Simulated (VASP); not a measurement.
All values below come from LDA (Ceperley-Alder, Perdew-Zunger), VASP's LDA PAW potentials (set 64) (plane waves; VASP 6.6.1).

Input for VASP

INCAR:
```
LWAVE=F
LREAL=F   # projection in real space or not
LCHARG=F
EDIFFG=-0.02   # ionic stop
LMAXMIX=6
ENCUT=520   # plane-wave cut-off (eV)
ISIF=3   # ions, shape and volume
ISMEAR=0   # Gaussian
ALGO=Normal
SYSTEM=HfS2
NELM=100   # most electronic steps
EDIFF=1E-6
LASPH=T   # aspherical one-centre terms
SIGMA=0.05
PREC=Accurate
IBRION=2
NSW=60   # most ionic steps
```

KPOINTS:
```
Automatic mesh
0
Gamma
7 7 4
0 0 0
```

### POSCAR
```
HfS2
1
    1.7812118516    -3.0851492223     0.0000000000
    1.7812118516     3.0851492223     0.0000000000
   -0.0000000000     0.0000000000     5.6842016396
Hf S
1 2
Direct
  0.0000000000   0.0000000000   0.0000000000
  0.3333330000   0.6666670000   0.2528860245
  0.6666670000   0.3333330000   0.7471139755
```

POTCAR, in this order: Hf_pv S (LDA.64 set). Program: vasp_std.

Question: Estimate the energy per atom (σ→0), volume per atom.

Answer: 
| Property | Result |
|---|---|
| energy per atom (σ→0) | -8.291 eV/atom |
| volume per atom | 20.78 Å³/atom |

**OSZICAR**
```
...
   2 F= -.24872287E+02 E0= -.24872287E+02  d E =-.190725E-03
       N       E                     dE             d eps       ncg     rms          rms(c)
DAV:   1    -0.248724347801E+02   -0.14746E-03   -0.63464E-03   889   0.582E-01    0.144E-01
DAV:   2    -0.248723436588E+02    0.91121E-04   -0.51080E-04  1120   0.130E-01    0.473E-02
DAV:   3    -0.248723282088E+02    0.15450E-04   -0.38165E-05  1078   0.428E-02    0.269E-02
DAV:   4    -0.248723203363E+02    0.78725E-05   -0.13350E-05  1179   0.269E-02    0.148E-02
DAV:   5    -0.248723196125E+02    0.72385E-06   -0.85706E-07   616   0.715E-03
   3 F= -.24872320E+02 E0= -.24872320E+02  d E =-.223491E-03
```

The compound is HfS2 in the 1T layered structure. This run relaxes it. Symmetry was kept, so distortions that lower it aren't found. The start is the result of an earlier pass.
